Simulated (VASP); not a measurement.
Method: PBE GGA, VASP's PBE PAW potentials (set 64) (plane waves; VASP).

The input files of a VASP run:

File KPOINTS:
```
Automatic mesh
0
Gamma
12 12 1
0 0 0
```

File POSCAR:
```
PtTe2 monolayer
1
    4.0830660211     0.0000000000     0.0000000000
   -2.0415330106     3.5360385076     0.0000000000
    0.0000000000     0.0000000000    19.2605854793
Te Pt
2 1
Direct
  0.6666670000   0.3333330000   0.4289140000
  0.3333330000   0.6666670000   0.5710860000
  0.0000000000   0.0000000000   0.5000000000
```

### INCAR
```
ALGO=Normal
EDIFF=1E-5
EDIFFG=-0.03
ENCUT=400
GGA=PE
IBRION=2
ISIF=4
ISMEAR=1
LASPH=.TRUE.
LCHARG=.FALSE.
LMAXMIX=6
LREAL=.FALSE.
LWAVE=.TRUE.
NELM=100
NELMIN=4
NSW=50
PREC=Normal
SIGMA=0.1
SYSTEM=PtTe2 monolayer
```

POTCAR, in this order: Te Pt (PBE.64 set). Program: vasp_std.

Problem. Predict the energy per atom (σ→0).

Solution. 
energy per atom (σ→0): -433.8 kJ/mol of atoms

File OSZICAR:
```
...
DAV:  11    -0.134863609092E+02   -0.30405E-05   -0.32500E-07   558   0.169E-03
   4 F= -.13486361E+02 E0= -.13486498E+02  d E =-.185457E-01
       N       E                     dE             d eps       ncg     rms          rms(c)
DAV:   1    -0.134870417970E+02   -0.68393E-03   -0.38140E-02   570   0.109E+00    0.138E-01
DAV:   2    -0.134871428815E+02   -0.10108E-03   -0.14925E-03   675   0.211E-01    0.507E-02
DAV:   3    -0.134871446263E+02   -0.17448E-05   -0.37421E-05   741   0.523E-02    0.249E-02
DAV:   4    -0.134871449568E+02   -0.33057E-06   -0.97878E-06   537   0.320E-02
   5 F= -.13487145E+02 E0= -.13487285E+02  d E =-.784048E-03
```

The cell is a sheet with vacuum, built from PtTe2 (1T layered).
